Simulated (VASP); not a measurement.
A 63-atom supercell of InP (zinc blende) holds P vacancy in charge state +1. It is relaxed twice with PBE, with the total moment held at 0 and at 2 μB, and the energies are then computed at these fixed geometries. Method for the energies: HSE06 screened hybrid, VASP's PBE PAW potentials (set 64) (plane waves; VASP). Run with PREC = Normal, LREAL = Auto, ISYM = 0, NELECT = 250.0, EDIFF = 1E-5, 400 eV cut-off, 1×1×1 Γ-centred mesh, Gaussian smearing of 0.050 eV, potentials In P.

The cell is charged, with a uniform compensating background. The supercell is sampled at Γ alone, which is coarse: total energies, pressure and levels can be off, energies of defects by several tenths of an eV.

Problem. Which spin state lies lower, and by how much?

Solution. The state with 0 μB lies lower, by 1.34 eV.

The cell is a supercell with a defect, built from InP (zinc blende). The cell's shape comes from a PBE relaxation.
